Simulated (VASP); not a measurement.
These are PBEsol GGA, VASP's PBE PAW potentials (set 64) (plane waves; VASP 6.6.1) values and carry that method's errors.

VASP input:

### INCAR
```
SYSTEM = InN
PREC = Accurate
ENCUT = 400
EDIFF = 1E-02
NELM = 100
ALGO = Normal
LREAL = .FALSE.
LASPH = .TRUE.
ISMEAR = 1
SIGMA = 0.136
GGA = PS
LMAXMIX = 4
LWAVE = .FALSE.
LCHARG = .FALSE.
ISIF = 2
```

### POSCAR
```
InN
1
    3.5655330000     0.0000000000     0.0000000000
   -1.7827660000     3.0878420000     0.0000000000
    0.0000000000     0.0000000000     5.7566370000
In N
2 2
Direct
  0.6666670000   0.3333330000   0.5004800000
  0.3333330000   0.6666670000   0.0004800000
  0.6666670000   0.3333330000   0.8795200000
  0.3333330000   0.6666670000   0.3795200000
```

File KPOINTS:
```
Automatic mesh
0
Gamma
7 7 4
0 0 0
```

POTCAR, in this order: In_d N (PBE.64 set). Program: vasp_std.

At this cut-off the stress carries a Pulay error, which pulls relaxed volumes low. Unless said otherwise, spin-orbit coupling is left out, though it shifts the bands of the heavy elements here.

Q: What does the run give for the energy per atom (σ→0), pressure, band gap (on the k-mesh)?

A: 
```json
{
 "energy per atom (σ→0)": "-5788 meV/atom",
 "band gap (on the k-mesh)": "none (metal, semimetal or under 0.01 eV)",
 "pressure": "-5.04 GPa"
}
```

**OSZICAR**
```
...
DAV:   4    -0.270955638366E+02   -0.10263E+01   -0.10220E+01  1294   0.304E+01
DAV:   5    -0.271285469202E+02   -0.32983E-01   -0.32979E-01  1368   0.491E+00    0.133E+01
DAV:   6    -0.231423787673E+02    0.39862E+01   -0.18006E+01  1808   0.574E+01    0.101E+01
DAV:   7    -0.232076331394E+02   -0.65254E-01   -0.19071E+00  1104   0.110E+01    0.328E+00
DAV:   8    -0.231669056234E+02    0.40728E-01   -0.20900E-01  1368   0.465E+00    0.162E+00
DAV:   9    -0.231512304492E+02    0.15675E-01   -0.48322E-02  1272   0.371E+00    0.450E-01
DAV:  10    -0.231505802138E+02    0.65024E-03   -0.75741E-03   582   0.143E+00
   1 F= -.23150580E+02 E0= -.23150835E+02  d E =0.764493E-03
```

The structure comes from a computed database's InN entry; how it stands against other phases isn't given here. The cell was not relaxed at this level. The run is one of a series of settings (EDIFF = 1E-02 against the base run), some of them coarse on purpose.
